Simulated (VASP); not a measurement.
Data:

```xyz
3
Lattice="0.0000 2.3118 2.2656 2.3118 0.0000 2.2656 2.3118 2.3118 0.0000" Properties=species:S:1:pos:R:3 pbc="T T T"
Li     1.1559     1.1559     1.1328
Li     3.4677     3.4677     3.3984
O      2.3118     2.3118     0.0000
```

Calculation: PBE GGA, VASP's PBE PAW potentials (set 64) (plane waves; VASP 6.6.1). Run with 600 eV cut-off, 10×10×10 Γ-centred mesh, Gaussian smearing of 0.050 eV, potentials Li_sv O.

**Question.** Give the stress tensor in GPa (positive for a compressed cell).

**Answer.** 
```
0.27  0.00  0.00
0.00  0.27  0.00
0.00  0.00  4.01
```
The pressure is its mean diagonal, 1.51 GPa.

The compound is Li2O in the antifluorite structure. This cell was strained or had an atom moved on purpose.
